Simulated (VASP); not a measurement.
Given:

```
CELL_PARAMETERS angstrom
      0.00000     2.04823     2.04823
      2.04823     0.00000     2.04823
      2.04823     2.04823     0.00000
ATOMIC_POSITIONS crystal
  V  0.00000 0.00000 0.00000
  N  0.50000 0.50000 0.50000
```

These are SCAN meta-GGA, VASP's PBE PAW potentials (set 64) (plane waves; VASP) values and carry that method's errors. Run with 520 eV cut-off, 14×14×14 Γ-centred mesh, first-order Methfessel-Paxton smearing of 0.10 eV, potentials V_sv N.

Question: Estimate the energy per atom (σ→0), band gap (on the k-mesh) with the smallest direct gap where there is one.

Answer: 
| Item | Result |
|---|---|
| band gap (on the k-mesh) | none (metal, semimetal or under 0.01 eV) |
| energy per atom (σ→0) | -14545 meV/atom |

The absolute energy has meaning only against runs of the same code, potentials and settings.

The compound is VN in the rock salt structure, which distorts at low temperature. It was relaxed first. The start is the result of an earlier pass. The run is not spin-polarised, so no magnetic state was tried. VASP warned that the highest band is occupied, so more bands are needed.
